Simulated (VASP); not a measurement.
# Results of a VASP single-point calculation on YSb (strained zincblende)

POSCAR

```
Y  Sb
 1.0000000000000000
     0.0000000000000000    3.4980867034999998    3.4139874880000001
     3.4980867034999998    0.0000000000000000    3.4139874880000001
     3.4980867034999998    3.4980867034999998    0.0000000000000000
 Y   Sb
   1   1
Cartesian
  0.0000000000000000  0.0000000000000000  0.0000000000000000
  1.7490433517499997  1.7490433517499997  1.7069937439999998
```

```json
{
  "gap between bands v and c": "1.68 eV",
  "least direct gap": "1.68 eV"
}
```

Band v is the last that the valence electrons fill when counted band by band, and c is the next. Levels in eV from the top of v:

| point | v−1 | v | c | c+1 |
| --- | --- | --- | --- | --- |
| Γ | -0.56 | -0.52 | 3.08 | 3.17 |
| X | -0.10 | -0.10 | 1.73 | 3.07 |
| K | -0.70 | -0.08 | 1.89 | 3.22 |
| L | -0.36 | -0.27 | 3.14 | 3.38 |
| W | -1.09 | -0.14 | 1.78 | 3.01 |

Which of these levels of theory gave these results?
A. PBE with spin–orbit coupling
B. PBE0
C. PBE
D. r²SCAN
E. HSE06
F. LDA
G. PBEsol

D.

The INCAR was:

```
ISIF = 2
EDIFF = 1E-7
NELM = 120
LREAL = .FALSE.
ALGO = Normal
NBANDS = 15
METAGGA = R2SCAN
LCHARG = .FALSE.
NSW = 0
IBRION = -1
PREC = Accurate
LWAVE = .FALSE.
ISMEAR = 0
LASPH = .TRUE.
ENCUT = 520
SIGMA = 0.01
```

The r2SCAN single point behind this (2 atoms in its input) needed 69 s (wall time) on one MPI rank of Intel Xeon 6975P-C. Command: `mpirun -np 1 vasp_std`. The host was shared with other jobs.
